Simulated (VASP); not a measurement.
Computed with PBEsol GGA, VASP's PBE PAW potentials (set 64) (plane waves; VASP).

VASP ran on this input.

**POSCAR**
```
YN
1
    0.0000000000     2.2851388567     2.2851388567
    2.2851388567     0.0000000000     2.2851388567
    2.2851388567     2.2851388567    -0.0000000000
Y N
1 1
Direct
  1.0000000000   1.0000000000   0.0000000000
  0.5000000000   0.5000000000   0.5000000000
```

**INCAR**
```
SYSTEM = YN
PREC = Accurate
ENCUT = 620
EDIFF = 1E-6
NELM = 100
ALGO = Normal
LREAL = .FALSE.
LASPH = .TRUE.
ISMEAR = 1
SIGMA = 0.1
GGA = PS
LMAXMIX = 4
LWAVE = .FALSE.
LCHARG = .FALSE.
IBRION = 2
ISIF = 3
NSW = 40
EDIFFG = -0.02
PSTRESS = 450
```

### KPOINTS
```
Automatic mesh
0
Gamma
14 14 14
0 0 0
```

POTCAR, in this order: Y_sv N (PBE.64 set). Program: vasp_std.

Problem. Estimate the energy per atom (σ→0) and the band gap (on the k-mesh).

Solution. 
* **energy per atom (σ→0)**: -9.280 eV/atom
* **band gap (on the k-mesh)**: none (metal, semimetal or under 0.01 eV)

OSZICAR:
```
...
DAV:   7    -0.185642413160E+02    0.88165E-01   -0.11686E+00  3204   0.845E+00    0.302E+01
DAV:   8    -0.185653203840E+02   -0.10791E-02   -0.16529E-01  3512   0.391E+00    0.688E+00
DAV:   9    -0.185602584940E+02    0.50619E-02   -0.27443E-02  3196   0.134E+00    0.874E-01
DAV:  10    -0.185601460590E+02    0.11243E-03   -0.72822E-04  3052   0.285E-01    0.661E-01
DAV:  11    -0.185601459937E+02    0.65288E-07   -0.65887E-04  2764   0.296E-01    0.821E-02
DAV:  12    -0.185601460865E+02   -0.92758E-07   -0.37524E-05  3284   0.657E-02    0.846E-02
DAV:  13    -0.185601459255E+02    0.16097E-06   -0.23979E-06  3008   0.137E-02
   1 F= -.11857138E+02 E0= -.11857155E+02  d E =-.118571E+02
```

The compound is YN in the rock salt structure. It was relaxed first under an external pressure of 45 GPa. F and E0 in the last line of OSZICAR include the pressure–volume term (they are enthalpies per cell); the energy per atom above leaves it out.
